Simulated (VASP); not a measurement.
Computed with HSE06 screened hybrid (exact exchange on a k-mesh reduced by 3x3x1), VASP's PBE PAW potentials (set 64) (plane waves; VASP 6.6.1).

A VASP calculation is set up with these files.

### INCAR
```
# general
SYSTEM   = Bi2Se3, 1 layers
PREC     = Normal
ENCUT    = 400
LREAL    = .FALSE.
LASPH    = .TRUE.
ISYM     = 3
SYMPREC  = 1E-4

# electronic loop
EDIFF    = 1E-5
NELM     = 50
NELMIN   = 4
ALGO     = Normal
LMAXMIX  = 4

# smearing
ISMEAR   = 0
SIGMA    = 0.05

# functional
GGA      = PE
LHFCALC  = .TRUE.
AEXX     = 0.25
HFSCREEN = 0.2
PRECFOCK = Fast

# ions
ISIF     = 0

# output
LWAVE    = .FALSE.
LCHARG   = .FALSE.
LVHAR    = .TRUE.

# other
NKREDX   = 3
NKREDY   = 3
```

**KPOINTS**
```
Automatic mesh
0
gamma
 12 12 1
```

**POSCAR**
```
Bi2Se3, 1 layers
1
    4.1311591479     0.0000000000     0.0000000000
   -2.0655795739     3.5776885971    -0.0000000000
   -0.0000000000    -0.0000000000    23.0483059007
Bi Se
2 3
Direct
  0.3333330000   0.6666670000   0.4163117094
  0.0000000000   0.0000000000   0.5836882906
  0.0000000000   0.0000000000   0.3478657608
  0.6666670000   0.3333330000   0.5000000000
  0.3333330000   0.6666670000   0.6521342392
```

POTCAR, in this order: Bi_d Se (PBE.64 set). Program: vasp_std. Read from the step before: WAVECAR.

Problem. What will the output report for the number of irreducible k-points (NKPTS), largest plane-wave count, number of space-group operations, FFT grid (NGX, NGY, NGZ)?

Solution. 
number of irreducible k-points (NKPTS): 19
largest plane-wave count: 6219
number of space-group operations: 12
FFT grid (NGX, NGY, NGZ): 20 × 20 × 120

The cell is a sheet with vacuum, built from Bi2Se3 (tetradymite). The cell's shape comes from a PBE relaxation.
